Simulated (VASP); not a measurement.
Output of a VASP run:

File OSZICAR:
```
...
   3 F= -.13621001E+02 E0= -.13620873E+02  d E =-.363766E-03
       N       E                     dE             d eps       ncg     rms          rms(c)
DAV:   1    -0.136214479373E+02   -0.44593E-03   -0.14425E-02  1221   0.718E-01    0.736E-02
DAV:   2    -0.136214414614E+02    0.64760E-05   -0.58785E-04  1389   0.202E-01    0.252E-02
DAV:   3    -0.136214334208E+02    0.80405E-05   -0.34452E-05  1445   0.562E-02    0.173E-02
DAV:   4    -0.136214319427E+02    0.14781E-05   -0.12868E-05  1326   0.219E-02    0.944E-03
DAV:   5    -0.136214321320E+02   -0.18933E-06   -0.44034E-07   614   0.574E-03
   4 F= -.13621432E+02 E0= -.13621359E+02  d E =-.430788E-03
       N       E                     dE             d eps       ncg     rms          rms(c)
DAV:   1    -0.136217138121E+02   -0.28187E-03   -0.32062E-02  1214   0.107E+00    0.108E-01
DAV:   2    -0.136216943406E+02    0.19471E-04   -0.13446E-03  1403   0.310E-01    0.418E-02
DAV:   3    -0.136216754696E+02    0.18871E-04   -0.80138E-05  1438   0.864E-02    0.245E-02
DAV:   4    -0.136216722099E+02    0.32597E-05   -0.27984E-05  1340   0.312E-02    0.150E-02
DAV:   5    -0.136216726066E+02   -0.39666E-06   -0.11380E-06   768   0.927E-03
   5 F= -.13621673E+02 E0= -.13621669E+02  d E =-.671263E-03
       N       E                     dE             d eps       ncg     rms          rms(c)
DAV:   1    -0.136223739226E+02   -0.70171E-03   -0.18562E-02  1228   0.105E+00    0.159E-01
DAV:   2    -0.136219546570E+02    0.41927E-03   -0.33896E-03  1214   0.580E-01    0.109E-01
DAV:   3    -0.136218317358E+02    0.12292E-03   -0.33866E-04  1284   0.192E-01    0.289E-02
DAV:   4    -0.136218099699E+02    0.21766E-04   -0.11513E-04  1291   0.604E-02    0.222E-02
DAV:   5    -0.136218082568E+02    0.17130E-05   -0.80574E-06  1424   0.249E-02    0.252E-02
DAV:   6    -0.136218084391E+02   -0.18227E-06   -0.45923E-07   614   0.603E-03
   6 F= -.13621808E+02 E0= -.13621847E+02  d E =-.135833E-03
       N       E                     dE             d eps       ncg     rms          rms(c)
DAV:   1    -0.136269800957E+02   -0.51718E-02   -0.16590E-01  1228   0.313E+00    0.478E-01
DAV:   2    -0.136232116799E+02    0.37684E-02   -0.29634E-02  1221   0.172E+00    0.319E-01
DAV:   3    -0.136221469285E+02    0.10648E-02   -0.29664E-03  1291   0.566E-01    0.873E-02
DAV:   4    -0.136219528496E+02    0.19408E-03   -0.99501E-04  1284   0.176E-01    0.644E-02
DAV:   5    -0.136219404467E+02    0.12403E-04   -0.70745E-05  1424   0.732E-02    0.732E-02
DAV:   6    -0.136219419112E+02   -0.14646E-05   -0.47160E-06  1298   0.188E-02    0.388E-02
DAV:   7    -0.136219405116E+02    0.13996E-05   -0.48495E-06  1073   0.181E-02    0.598E-03
DAV:   8    -0.136219405238E+02   -0.12166E-07   -0.62647E-07   600   0.528E-03
   7 F= -.13621941E+02 E0= -.13622090E+02  d E =-.267917E-03
       N       E                     dE             d eps       ncg     rms          rms(c)
DAV:   1    -0.136220990015E+02   -0.15849E-03   -0.11118E-02  1228   0.710E-01    0.102E-01
DAV:   2    -0.136220341758E+02    0.64826E-04   -0.36408E-04  1312   0.136E-01    0.375E-02
DAV:   3    -0.136220169963E+02    0.17180E-04   -0.33136E-05  1417   0.472E-02    0.208E-02
DAV:   4    -0.136220124802E+02    0.45160E-05   -0.15127E-05  1326   0.289E-02    0.138E-02
DAV:   5    -0.136220123165E+02    0.16374E-06   -0.27384E-06   906   0.153E-02
   8 F= -.13622012E+02 E0= -.13622188E+02  d E =-.717927E-04
```

OUTCAR:
```
------------------------ aborting loop because EDIFF is reached ----------------------------------------
  FORCE on cell =-STRESS in cart. coord.  units (eV):
  Direction    XX          YY          ZZ          XY          YZ          ZX
  --------------------------------------------------------------------------------------
  Total       -0.0455656     -0.0455656      0.0014036      0.0000000      0.0000000     -0.0000000
  in kB       -0.9306084     -0.9306082      0.0286674      0.0000000      0.0000000     -0.0000000
  external PRESSURE =      -0.6108497 kB  Pullay stress =       0.0000000 kB
  volume of cell :       78.45
      direct lattice vectors                 reciprocal lattice vectors
     2.047133540 -3.545738907 -0.000000000     0.244243959 -0.141014331 -0.000000000
     2.047133540  3.545738907  0.000000000     0.244243959  0.141014331  0.000000000
     0.000000000 -0.000000000  5.403780361     0.000000000 -0.000000000  0.185055634
  FREE ENERGIE OF THE ION-ELECTRON SYSTEM (eV)
  ---------------------------------------------------
  free  energy   TOTEN  =       -13.6220123165 eV

  energy  without entropy=      -13.6225393951  energy(sigma->0) =      -13.62218801

 reached required accuracy - stopping structural energy minimisation
```
(Selected blocks of OUTCAR.)

File POSCAR:
```
PtTe2
1
    2.0433275677    -3.5391467707    -0.0000000000
    2.0433275677     3.5391467707     0.0000000000
    0.0000000000     0.0000000000     5.3591549080
Te Pt
2 1
Direct
  0.3333330000   0.6666670000   0.2564849660
  0.6666670000   0.3333330000   0.7435150340
  0.0000000000   0.0000000000   0.0000000000
```

Write an INCAR and KPOINTS that could have produced this output.

One answer among several that fit: the input of the run itself, PW91 GGA, plane waves, VASP's PBE PAW potentials (set 64).

**INCAR**
```
EDIFFG = -0.02   ! ionic stop
ENCUT = 520   ! plane-wave cut-off (eV)
PREC = Accurate
ALGO = Normal
GGA = 91   ! PW91
LREAL = .FALSE.
EDIFF = 1E-6   ! SCF stop (eV)
NELM = 100
SIGMA = 0.1
IBRION = 2   ! conjugate gradients
LCHARG = .FALSE.
LWAVE = .FALSE.
NSW = 60   ! most ionic steps
ISIF = 3
LASPH = .TRUE.
ISMEAR = 1
SYSTEM = PtTe2
LMAXMIX = 6   ! l cut-off of mixed one-centre charges
```

File KPOINTS:
```
Automatic
0
Gamma
 8 8 5
```

POTCAR, in this order: Te Pt (PBE.64 set). Program: vasp_std.

The compound is PtTe2 in the 1T layered structure. This run relaxes it. Symmetry was kept, so distortions that lower it aren't found. The start is the result of an earlier pass.
